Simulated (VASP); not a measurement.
## YF3: single point with PBE

The system is YF3.

```
F Y
1.0
     4.13271    0.04462    0.00294
     0.04462    4.24580   -0.09163
     0.00294   -0.09163    4.16020
F Y
3 1
Direct
  0.48506 0.97354 0.99674
  0.01812 0.51156 0.03799
  0.00370 0.99970 0.49818
  0.97684 0.97387 0.98127
```

The cell was built by a generator and needn't be a form met in nature.

- Program: VASP 6.6.1
- Task: single point
- Functional: PBE
- Potentials or basis: VASP PAW PBE potentials, release 64 (F, Y_sv)
- Cutoff: 520 eV
- k mesh: 4 × 4 × 4
- Occupations: methfessel-paxton, width 0.15 eV
- Spin: no spin polarisation
- Dipole correction: no
- Further INCAR settings: ALGO = Normal; EDIFF = 1e-06; NBANDS = 24

The pressure is 14.4 GPa, the largest force is 2.410 eV/Å and the band gap on the k mesh is 7.37 eV, indirect (least direct gap 7.68 eV).

Forces in eV/Å, atoms in the order of the input:
```
F   -0.475  0.110  0.031
F   -0.014 -2.409  0.080
F    0.023  0.277 -1.046
Y    0.466  2.022  0.935
```

Stress tensor (GPa, compression positive):
```
17.25 -0.54 -0.35
-0.54 11.00 -1.30
-0.35 -1.30 15.08
```

Levels at points of the mesh, in eV from the valence-band top:
```csv
k point,band 13,band 14,band 15,band 16,band 17,band 18,band 19,band 20
"(0.00, 0.00, 0.00)",-0.53,-0.45,-0.35,-0.31,7.37,8.65,8.79,9.03
"(0.50, 0.00, 0.00)",-0.56,-0.49,-0.43,-0.26,8.94,9.57,9.79,10.03
"(0.00, 0.50, 0.00)",-0.71,-0.67,-0.40,-0.33,8.77,9.08,9.52,10.08
"(0.50, 0.50, 0.00)",-0.86,-0.68,-0.31,-0.03,9.53,9.75,10.02,12.01
"(0.00, 0.00, 0.50)",-0.64,-0.55,-0.34,-0.28,8.84,9.45,9.82,9.91
"(0.50, 0.00, 0.50)",-0.67,-0.58,-0.22,-0.13,9.84,9.97,10.13,11.61
"(0.00, 0.50, 0.50)",-0.91,-0.71,-0.36,-0.01,9.47,9.73,9.82,12.00
"(0.50, 0.50, 0.50)",-1.81,-0.13,-0.03,0.00,10.07,10.46,10.66,11.58
```

Run time: 18 s on 1 thread of Intel(R) Xeon(R) 6975P-C (Granite Rapids), on a shared host, peak memory 0.21 GiB.

Caveat: forces of over 1 eV/Å show positions far from the minimum, so gaps and moduli don't describe the material at rest. PBE gaps usually lie below the measured ones, often by a third to a half.
